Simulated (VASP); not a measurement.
Method: PBEsol GGA, VASP's PBE PAW potentials (set 64) (plane waves; VASP).

A VASP calculation is set up with these files.

**POSCAR**
```
GaP
1
   -0.0000000000     2.6336860449     2.6336860449
    2.6336860449     0.0000000000     2.6336860449
    2.6336860449     2.6336860449    -0.0000000000
Ga P
1 1
Direct
  0.0000000000   0.0000000000   0.0000000000
  0.2500000000   0.2500000000   0.2500000000
```

KPOINTS:
```
Automatic mesh
0
Gamma
9 9 9
0 0 0
```

**INCAR**
```
LWAVE = F
ISMEAR = 0   ! Gaussian
NELM = 100   ! most electronic steps
PREC = Accurate
EDIFFG = -0.02
ALGO = Normal   ! blocked Davidson
LCHARG = F
LASPH = T
LMAXMIX = 4
NSW = 40   ! most ionic steps
ENCUT = 500   ! plane-wave cut-off (eV)
ISIF = 3   ! ions, shape and volume
EDIFF = 1E-6   ! SCF stop (eV)
IBRION = 2
SIGMA = 0.05   ! width (eV)
PSTRESS = 100
SYSTEM = GaP
LREAL = F
GGA = PS
```

POTCAR, in this order: Ga_d P (PBE.64 set). Program: vasp_std.

What does the run give for the energy per atom (σ→0), pressure?

The energy per atom (σ→0) is -4.909 eV/atom and the pressure is 9.93 GPa.

### OSZICAR
```
...
DAV:   6    -0.987233422376E+01    0.27743E+00   -0.45778E-01  1452   0.160E+01    0.300E+00
DAV:   7    -0.982106954624E+01    0.51265E-01   -0.12697E-01  1308   0.329E+00    0.110E+00
DAV:   8    -0.981794072489E+01    0.31288E-02   -0.14931E-02  1065   0.188E+00    0.230E-01
DAV:   9    -0.981804760940E+01   -0.10688E-03   -0.12712E-03  1275   0.637E-01    0.665E-02
DAV:  10    -0.981805182493E+01   -0.42155E-05   -0.78390E-05  1172   0.928E-02    0.230E-02
DAV:  11    -0.981807348461E+01   -0.21660E-04   -0.23022E-05  1035   0.594E-02    0.473E-03
DAV:  12    -0.981807343620E+01    0.48409E-07   -0.13655E-06   800   0.201E-02
   1 F= -.75376714E+01 E0= -.75376714E+01  d E =-.753767E+01
```

The structure was generated: GaP was put into the zinc blende type (F-43m), which is its known phase at ambient pressure. It was relaxed first under an external pressure of 10 GPa. With PSTRESS set, F and E0 in the last line of OSZICAR include the pressure–volume term, so they are enthalpies; the energy per atom given above leaves that term out.
